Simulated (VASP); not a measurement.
Data:

```
CELL_PARAMETERS angstrom
      0.00000     3.27549     3.27549
      3.27549     0.00000     3.27549
      3.27549     3.27549     0.00000
ATOMIC_POSITIONS crystal
  Rb 0.00000 0.00000 0.00000
  Cl 0.50000 0.50000 0.50000
```

All values below come from optB88-vdW, VASP's PBE PAW potentials (set 64) (plane waves; VASP). Numerical set-up: 520 eV cut-off, 8×8×8 Γ-centred mesh, tetrahedra with Blöchl corrections, potentials Rb_sv Cl.

Q: Tabulate the total density of states (states/eV per cell) against energy (eV; zero at the valence-band maximum or, without a gap, the Fermi level).

A: 
(E (eV), DOS (states/eV)): (-9.93, 0.00); (-9.57, 0.00); (-9.33, 0.00); (-8.97, 0.00); (-8.73, 0.00); (-8.37, 0.00); (-8.13, 4.91); (-7.77, 0.00); (-7.41, 0.00); (-7.17, 0.00); (-6.81, 0.00); (-6.57, 0.00); (-6.21, 0.00); (-5.97, 0.00); (-5.61, 0.00); (-5.25, 0.00); (-5.01, 0.00); (-4.65, 0.00); (-4.41, 0.00); (-4.05, 0.00); (-3.69, 0.00); (-3.45, 0.00); (-3.09, 0.00); (-2.85, 0.00); (-2.49, 0.00); (-2.25, 0.00); (-1.89, 0.00); (-1.53, 0.00); (-1.29, 0.00); (-0.93, 0.04); (-0.69, 4.29); (-0.33, 12.7); (-0.09, 6.49); (0.27, 0.00); (0.63, 0.00); (0.87, 0.00); (1.23, 0.00); (1.47, 0.00); (1.83, 0.00); (2.07, 0.00); (2.43, 0.00); (2.79, 0.00); (3.03, 0.00); (3.39, 0.00); (3.63, 0.00); (3.99, 0.00); (4.35, 0.00); (4.59, 0.00); (4.95, 0.00); (5.19, 0.07); (5.55, 0.14); (5.79, 0.18); (6.15, 0.34); (6.51, 0.98); (6.75, 1.09); (7.11, 1.93); (7.35, 3.10); (7.71, 2.44); (7.95, 1.57); (8.31, 0.75)
These are point samples, too coarse for the narrow Rb 4p band near -8 eV: it holds six electrons, and its true peak lies between the points and is far higher than the value listed there.
Within 2 eV below the valence-band maximum the largest weight inside VASP's projection spheres is Cl p.

The compound is RbCl in the rock salt structure. It was relaxed first.
